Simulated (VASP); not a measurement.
All values below come from modified Becke-Johnson potential (mBJ) with spin-orbit coupling, VASP's PBE PAW potentials (set 64) (plane waves; VASP 6.6.1).

VASP input:

INCAR:
```
SYSTEM = Al2Ga2As4
PREC = Accurate; ENCUT = 400; LREAL = .FALSE.
LASPH = .TRUE.
EDIFF = 1E-6; NELM = 200; ALGO = Normal
LMAXMIX = 4; LMIXTAU = .TRUE.
ISMEAR = 0; SIGMA = 0.05
METAGGA = MBJ; GGA_COMPAT = .FALSE.
MAGMOM = 24*0; LSORBIT = .TRUE.
ISIF = 0
LWAVE = .FALSE.; LCHARG = .FALSE.
```

File KPOINTS:
```
Regular mesh
0
gamma
4 4 4
0 0 0
```

File POSCAR:
```
Al2Ga2As4
1
    5.7401732331     0.0000000000     0.0000000000
    0.0000000000     5.7401732331     0.0000000000
    0.0000000000     0.0000000000     5.7360059669
Ga As Al
2 4 2
Direct
  0.0000000000   0.0000000000   0.0000000000
  0.5000000000   0.5000000000   0.0000000000
  0.2500000000   0.2500000000   0.2514550081
  0.7500000000   0.7500000000   0.2514550081
  0.7500000000   0.2500000000   0.7485449919
  0.2500000000   0.7500000000   0.7485449919
  0.5000000000   0.0000000000   0.5000000000
  0.0000000000   0.5000000000   0.5000000000
```

POTCAR, in this order: Ga_d As Al (PBE.64 set). Program: vasp_ncl. Read from the step before: WAVECAR.

What VASP printed:

### OSZICAR
```
       N       E                     dE             d eps       ncg     rms          rms(c)
DAV:   1     0.714808563402E+03    0.71481E+03   -0.74606E+00  3192   0.273E+01    0.350E+00
DAV:   2     0.714830644261E+03    0.22081E-01   -0.38778E+00  2402   0.123E+01    0.529E+00
DAV:   3     0.714881588802E+03    0.50945E-01   -0.17727E-01  3130   0.328E+00    0.550E+00
DAV:   4     0.714535662600E+03   -0.34593E+00   -0.43890E-02  2520   0.156E+00    0.698E+00
DAV:   5     0.717376032941E+03    0.28404E+01   -0.63693E-01  2436   0.627E+00    0.389E+00
DAV:   6     0.717934063299E+03    0.55803E+00   -0.45922E-01  2444   0.309E+00    0.460E+00
DAV:   7     0.717990913543E+03    0.56850E-01   -0.43747E-02  2562   0.146E+00    0.350E+00
DAV:   8     0.717856157948E+03   -0.13476E+00   -0.42303E-02  2432   0.121E+00    0.173E+00
DAV:   9     0.717801319068E+03   -0.54839E-01   -0.13168E-02  2590   0.650E-01    0.916E-01
DAV:  10     0.717765136221E+03   -0.36183E-01   -0.26309E-03  2592   0.307E-01    0.979E-01
DAV:  11     0.717739076115E+03   -0.26060E-01   -0.18599E-03  2568   0.328E-01    0.595E-01
DAV:  12     0.717701118103E+03   -0.37958E-01   -0.15842E-03  2476   0.255E-01    0.212E-01
DAV:  13     0.717677827858E+03   -0.23290E-01   -0.45436E-04  2848   0.135E-01    0.721E-02
DAV:  14     0.717670995324E+03   -0.68325E-02   -0.87866E-05  3172   0.583E-02    0.138E-02
DAV:  15     0.717657584139E+03   -0.13411E-01   -0.32838E-05  2676   0.412E-02    0.293E-02
DAV:  16     0.717657573494E+03   -0.10645E-04   -0.67990E-05  2526   0.473E-02    0.267E-02
DAV:  17     0.717657652166E+03    0.78673E-04   -0.15799E-05  2676   0.312E-02    0.129E-02
DAV:  18     0.717658382409E+03    0.73024E-03   -0.74541E-07  1630   0.670E-03    0.812E-03
DAV:  19     0.717660797131E+03    0.24147E-02   -0.13197E-06  1842   0.988E-03    0.741E-03
DAV:  20     0.717660258009E+03   -0.53912E-03   -0.46733E-07  1440   0.732E-03    0.242E-03
DAV:  21     0.717660206399E+03   -0.51610E-04   -0.15191E-07  1466   0.260E-03    0.622E-04
DAV:  22     0.717660050956E+03   -0.15544E-03   -0.34514E-08  1430   0.154E-03    0.789E-04
DAV:  23     0.717660083327E+03    0.32371E-04   -0.18551E-08  1430   0.110E-03    0.609E-04
DAV:  24     0.717660092761E+03    0.94333E-05   -0.73038E-09  1400   0.650E-04    0.460E-04
DAV:  25     0.717660113156E+03    0.20395E-04   -0.30166E-09  1418   0.476E-04    0.156E-04
DAV:  26     0.717660109866E+03   -0.32900E-05   -0.17425E-09  1388   0.305E-04    0.145E-04
DAV:  27     0.717660117927E+03    0.80613E-05   -0.94518E-10  1394   0.245E-04    0.743E-05
DAV:  28     0.717660114380E+03   -0.35477E-05   -0.46589E-10  1376   0.153E-04    0.726E-05
DAV:  29     0.717660109320E+03   -0.50597E-05   -0.29006E-10  1394   0.112E-04    0.583E-05
DAV:  30     0.717660108501E+03   -0.81926E-06   -0.17251E-10  1382   0.853E-05
   1 F= 0.71766011E+03 E0= 0.71766011E+03  d E =-.146237E-10  mag=    -0.0000     0.0000     0.0000
```

### OUTCAR
```
------------------------ aborting loop because EDIFF is reached ----------------------------------------
  volume of cell :      189.00
      direct lattice vectors                 reciprocal lattice vectors
     5.740173233  0.000000000  0.000000000     0.174210770  0.000000000  0.000000000
     0.000000000  5.740173233  0.000000000     0.000000000  0.174210770  0.000000000
     0.000000000  0.000000000  5.736005967     0.000000000  0.000000000  0.174337336
 POSITION                                       TOTAL-FORCE (eV/Angst)
 -----------------------------------------------------------------------------------
      0.00000      0.00000      0.00000        -0.000000      0.000000     -0.000000
      2.87009      2.87009      0.00000         0.000000      0.000000     -0.000000
      1.43504      1.43504      1.44235        -0.000000     -0.000000      0.780229
      4.30513      4.30513      1.44235         0.000000      0.000000      0.780229
      4.30513      1.43504      4.29366         0.000000     -0.000000     -0.780229
      1.43504      4.30513      4.29366         0.000000      0.000000     -0.780229
      2.87009      0.00000      2.86800         0.000000     -0.000000      0.000000
      0.00000      2.87009      2.86800         0.000000     -0.000000      0.000000
 -----------------------------------------------------------------------------------
    total drift:                               -0.000000      0.000000      0.000000
  FREE ENERGIE OF THE ION-ELECTRON SYSTEM (eV)
  ---------------------------------------------------
  free  energy   TOTEN  =       717.6601085008 eV

  energy  without entropy=      717.6601085008  energy(sigma->0) =      717.66010850

     CMBJ =    1.0000

     CMBJA=   -0.0120

     CMBJB=    1.0230

     CMBJE=    0.5000

    CMBJ =    1.2060

 Ion:    1  E_soc:     -0.0108742

 Ion:    2  E_soc:     -0.0108742

 Ion:    3  E_soc:     -0.0214108

 Ion:    4  E_soc:     -0.0214108

 Ion:    5  E_soc:     -0.0214108

 Ion:    6  E_soc:     -0.0214108

 Ion:    7  E_soc:     -0.0001554

 Ion:    8  E_soc:     -0.0001554
```
(Selected blocks of OUTCAR.)

### OUTCAR
```
 val. band max:        3.4761407408   @ k =   0.0000   0.0000   0.0000

 cond. band min:       5.1288400479   @ k =   0.5000   0.5000   0.5000


 Fermi energy:         3.6840604163

 k-point     1 :       0.0000    0.0000    0.0000
  band No.  band energies     occupation
      1     -11.6483      1.00000
      2     -11.6483      1.00000
      3     -11.6477      1.00000
      4     -11.6477      1.00000
      5     -11.6273      1.00000
      6     -11.6273      1.00000
      7     -11.6252      1.00000
      8     -11.6252      1.00000
      9     -11.2168      1.00000
     10     -11.2168      1.00000
     11     -11.2144      1.00000
     12     -11.2144      1.00000
     13     -11.1493      1.00000
     14     -11.1493      1.00000
     15     -11.1439      1.00000
     16     -11.1439      1.00000
     17     -11.1431      1.00000
     18     -11.1431      1.00000
     19     -11.1413      1.00000
     20     -11.1413      1.00000
     21      -8.4029      1.00000
     22      -8.4029      1.00000
     23      -6.3749      1.00000
     24      -6.3749      1.00000
     25      -6.3749      1.00000
     26      -6.3749      1.00000
     27      -6.3748      1.00000
     28      -6.3748      1.00000
     29      -2.6307      1.00000
     30      -2.6307      1.00000
     31      -2.2628      1.00000
     32      -2.2628      1.00000
     33      -1.8667      1.00000
     34      -1.8667      1.00000
     35       1.1185      1.00000
     36       1.1185      1.00000
     37       1.1413      1.00000
     38       1.1413      1.00000
     39       1.1748      1.00000
     40       1.1748      1.00000
     41       1.2428      1.00000
     42       1.2428      1.00000
     43       1.2528      1.00000
     44       1.2528      1.00000
     45       1.2719      1.00000
     46       1.2719      1.00000
     47       3.1795      1.00000
     48       3.1795      1.00000
     49       3.4610      1.00000
     50       3.4610      1.00000
     51       3.4761      1.00000
...
```

mBJ is a potential without an energy functional, so only the levels count.

The cell's shape comes from a PBE relaxation.
